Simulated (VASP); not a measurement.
These are PBE GGA, VASP's PBE PAW potentials (set 64) (plane waves; VASP) values and carry that method's errors.

The input files of a VASP run:

File POSCAR:
```
SiC
1
    0.0000000000     2.1393330000     2.1393330000
    2.1393330000     0.0000000000     2.1393330000
    2.1393330000     2.1393330000     0.0000000000
Si C
1 1
Direct
  0.2500000000   0.2500000000   0.2500000000
  0.0000000000   0.0000000000   0.0000000000
```

**KPOINTS**
```
Automatic mesh
0
Gamma
9 9 9
0 0 0
```

INCAR:
```
PREC = Accurate
LASPH = .TRUE.   # aspherical one-centre terms
EDIFF = 1E-6   # SCF stop (eV)
GGA = PE
SYSTEM = SiC
SIGMA = 0.01   # width (eV)
ENCUT = 400
LWAVE = .FALSE.
NELM = 100   # most electronic steps
ISMEAR = 0   # Gaussian
ALGO = Normal   # blocked Davidson
ISIF = 2   # forces and stress, cell fixed
LREAL = .FALSE.
LCHARG = .FALSE.
```

POTCAR, in this order: Si C (PBE.64 set). Program: vasp_std.

Output of the run:

**OUTCAR**
```
 ion  position               nearest neighbor table
   1  0.250  0.250  0.250-   2 1.85   2 1.85   2 1.85   2 1.85
   2  0.000  0.000  0.000-   1 1.85   1 1.85   1 1.85   1 1.85
  LATTYP: Found a face centered cubic cell.
 ALAT       =     4.2786660000
 Subroutine PRICEL returns:
 Original cell was already a primitive cell.
 Subroutine GETGRP returns: Found 24 space group operations
The static configuration has the point symmetry T_d .
The dynamic configuration has the point symmetry T_d .
 Subroutine INISYM returns: Found 24 space group operations
 Subroutine IBZKPT returns following result:
 Found     35 irreducible k-points:

 Following reciprocal coordinates:
            Coordinates               Weight
  0.000000  0.000000  0.000000      1.000000
  0.111111  0.000000  0.000000      8.000000
  0.222222  0.000000  0.000000      8.000000
  0.333333  0.000000  0.000000      8.000000
  0.444444  0.000000  0.000000      8.000000
  0.111111  0.111111  0.000000      6.000000
  0.222222  0.111111  0.000000     24.000000
  0.333333  0.111111  0.000000     24.000000
  0.444444  0.111111  0.000000     24.000000
 -0.444444  0.111111  0.000000     24.000000
 -0.333333  0.111111  0.000000     24.000000
 -0.222222  0.111111  0.000000     24.000000
 -0.111111  0.111111  0.000000     12.000000
  0.222222  0.222222  0.000000      6.000000
  0.333333  0.222222  0.000000     24.000000
  0.444444  0.222222  0.000000     24.000000
 -0.444444  0.222222  0.000000     24.000000
 -0.333333  0.222222  0.000000     24.000000
 -0.222222  0.222222  0.000000     12.000000
  0.333333  0.333333  0.000000      6.000000
  0.444444  0.333333  0.000000     24.000000
 -0.444444  0.333333  0.000000     24.000000
 -0.333333  0.333333  0.000000     12.000000
  0.444444  0.444444  0.000000      6.000000
 -0.444444  0.444444  0.000000     12.000000
  0.333333  0.222222  0.111111     24.000000
  0.444444  0.222222  0.111111     48.000000
 -0.444444  0.222222  0.111111     48.000000
  0.444444  0.333333  0.111111     24.000000
 -0.444444  0.333333  0.111111     48.000000
 -0.333333  0.333333  0.111111     48.000000
 -0.222222  0.333333  0.111111     24.000000
 -0.444444  0.444444  0.111111     24.000000
 -0.333333  0.444444  0.111111     24.000000
 -0.333333  0.444444  0.222222     24.000000
   k-points           NKPTS =     35   k-points in BZ     NKDIM =     35   number of bands    NBANDS=      8
   number of dos      NEDOS =    301   number of ions     NIONS =      2
   total plane-waves  NPLWV =   8000
   dimension x,y,z NGX =    20 NGY =   20 NGZ =   20
   dimension x,y,z NGXF=    40 NGYF=   40 NGZF=   40
   ions per type =               1   1
   PREC   = accura    normal or accurate (medium, high low for compatibility)
   ISTART =      0    job   : 0-new  1-cont  2-samecut
   ICHARG =      2    charge: 1-file 2-atom 10-const
   ISPIN  =      1    spin polarized calculation?
   LNONCOLLINEAR =      F non collinear calculations
   LSORBIT =      F    spin-orbit coupling
   INIWAV =      1    electr: 0-lowe 1-rand  2-diag
   ENCUT  =  400.0 eV  29.40 Ry    5.42 a.u.   4.93  4.93  4.93*2*pi/ulx,y,z
   NELM   =    100;   NELMIN=  2; NELMDL= -5     # of ELM steps
   EDIFF  = 0.1E-05   stopping-criterion for ELM
   LREAL  =      F    real-space projection
   NLSPLINE    = F    spline interpolate recip. space projectors
   LMAXMIX     =    2 max onsite mixed and CHGCAR
   VOSKOWN=      0    Vosko Wilk Nusair interpolation
   EDIFFG = 0.1E-04   stopping-criterion for IOM
   NSW    =      0    number of steps for IOM
   NBLOCK =      1;   KBLOCK =      1    inner block; outer block
   IBRION =     -1    ionic relax: 0-MD 1-quasi-New 2-CG
...
```

OSZICAR:
```
       N       E                     dE             d eps       ncg     rms          rms(c)
DAV:   1     0.112219448009E+01    0.11222E+01   -0.36032E+03   560   0.741E+02
DAV:   2    -0.167272732218E+02   -0.17849E+02   -0.17053E+02   848   0.922E+01
DAV:   3    -0.169912376165E+02   -0.26396E+00   -0.26396E+00   616   0.141E+01
DAV:   4    -0.169920231253E+02   -0.78551E-03   -0.78551E-03   928   0.815E-01
DAV:   5    -0.169920232996E+02   -0.17430E-06   -0.17430E-06   608   0.972E-03    0.938E+00
DAV:   6    -0.150766046530E+02    0.19154E+01   -0.75667E+00   616   0.159E+01    0.421E+00
DAV:   7    -0.150019898804E+02    0.74615E-01   -0.42980E-01   872   0.452E+00    0.190E+00
DAV:   8    -0.149939664573E+02    0.80234E-02   -0.19532E-02   584   0.127E+00    0.153E-01
DAV:   9    -0.149942445381E+02   -0.27808E-03   -0.66979E-04   872   0.230E-01    0.104E-01
DAV:  10    -0.149943428985E+02   -0.98360E-04   -0.17294E-04   720   0.108E-01    0.213E-02
DAV:  11    -0.149943437724E+02   -0.87387E-06   -0.28773E-05   704   0.341E-02    0.490E-03
DAV:  12    -0.149943440156E+02   -0.24320E-06   -0.10984E-06   408   0.834E-03
   1 F= -.14994344E+02 E0= -.14994344E+02  d E =-.329068E-35
```

### OUTCAR
```
------------------------ aborting loop because EDIFF is reached ----------------------------------------
  FORCE on cell =-STRESS in cart. coord.  units (eV):
  Direction    XX          YY          ZZ          XY          YZ          ZX
  --------------------------------------------------------------------------------------
  Total        1.9271540      1.9271540      1.9271540      0.0000000      0.0000000      0.0000000
  in kB      157.6746347    157.6746347    157.6746347      0.0000000      0.0000000      0.0000000
  external PRESSURE =     157.6746347 kB  Pullay stress =       0.0000000 kB
  volume of cell :       19.58
      direct lattice vectors                 reciprocal lattice vectors
     0.000000000  2.139333000  2.139333000    -0.233717705  0.233717705  0.233717705
     2.139333000  0.000000000  2.139333000     0.233717705 -0.233717705  0.233717705
     2.139333000  2.139333000  0.000000000     0.233717705  0.233717705 -0.233717705
  FREE ENERGIE OF THE ION-ELECTRON SYSTEM (eV)
  ---------------------------------------------------
  free  energy   TOTEN  =       -14.9943440156 eV

  energy  without entropy=      -14.9943440156  energy(sigma->0) =      -14.99434402
```
(Selected blocks of OUTCAR.)

At this cut-off the stress carries a Pulay error, which pulls relaxed volumes low.

The structure is a computed database's zinc-blende SiC entry with its cell scaled down from equilibrium; how it stands against other phases isn't given here. The large positive pressure comes mainly from this compression, not from the Pulay error. The run is one of a series of settings (KPOINTS 9×9×9 Γ-centred mesh against the base run), some of them coarse on purpose.
